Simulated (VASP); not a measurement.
A convergence study with VASP on CaO (rock salt): a few settings are varied, all else stays as given below, so the limit is that of these other settings. The cell's lengths are 1 % over those of the tabulated start and one atom is moved, so it is off equilibrium.

```yaml
crystal:
  lattice:
    - [0.00000, 2.42905, 2.42905]
    - [2.42905, 0.00000, 2.42905]
    - [2.42905, 2.42905, 0.00000]
  atoms:
    - { symbol: Ca, position: [0.00000, 0.00000, 0.00000] }
    - { symbol: O, position: [0.48753, 0.51247, 0.51247] }
```

Computed with PBE GGA, VASP's PBE PAW potentials (set 64) (plane waves; VASP). The last row used: 700 eV cut-off, 8×8×8 Γ-centred mesh, Gaussian smearing of 0.050 eV, potentials Ca_sv O.

| setting | E (eV/atom) | pressure (GPa) | electronic steps |
|---|---|---|---|
| ALGO = Normal, EDIFF = 1E-2 | -6.4033 | 5.41 | 8 |
| ALGO = Normal, EDIFF = 1E-3 | -6.4023 | -0.75 | 10 |
| ALGO = Normal, EDIFF = 1E-4 | -6.4023 | -1.55 | 11 |
| ALGO = Normal, EDIFF = 1E-5 | -6.4023 | -1.20 | 13 |
| ALGO = Normal, EDIFF = 1E-6 | -6.4023 | -1.19 | 13 |
| ALGO = Normal, EDIFF = 1E-8 | -6.4023 | -1.18 | 17 |
| ALGO = Normal, EDIFF = 1E-9 | -6.4023 | -1.18 | 19 |
| ALGO = Fast, EDIFF = 1E-2 | -6.4000 | 1.29 | 9 |
| ALGO = Fast, EDIFF = 1E-3 | -6.4028 | -4.17 | 13 |
| ALGO = Fast, EDIFF = 1E-4 | -6.4026 | -2.93 | 14 |
| ALGO = Fast, EDIFF = 1E-5 | -6.4023 | -1.23 | 22 |
| ALGO = Fast, EDIFF = 1E-6 | -6.4023 | -1.17 | 23 |
| ALGO = Fast, EDIFF = 1E-7 | -6.4023 | -1.17 | 25 |
| ALGO = Fast, EDIFF = 1E-8 | -6.4023 | -1.18 | 31 |
| ALGO = Fast, EDIFF = 1E-9 | -6.4023 | -1.18 | 33 |
| ALGO = All, EDIFF = 1E-2 | -6.4005 | -0.66 | 11 |
| ALGO = All, EDIFF = 1E-3 | -6.4021 | -1.12 | 14 |
| ALGO = All, EDIFF = 1E-4 | -6.4023 | -1.20 | 16 |
| ALGO = All, EDIFF = 1E-5 | -6.4023 | -1.21 | 19 |
| ALGO = All, EDIFF = 1E-6 | -6.4023 | -1.19 | 23 |
| ALGO = All, EDIFF = 1E-7 | -6.4023 | -1.18 | 27 |
| ALGO = All, EDIFF = 1E-8 | -6.4023 | -1.17 | 37 |
| ALGO = All, EDIFF = 1E-9 | -6.4023 | -1.18 | 44 |

Left out are rungs that failed or repeat a setting and relaxations that didn't move; long series are thinned to 24 rows.

The compound is CaO in the rock salt structure. The cell was not relaxed at this level, it is distorted from the ideal structure.
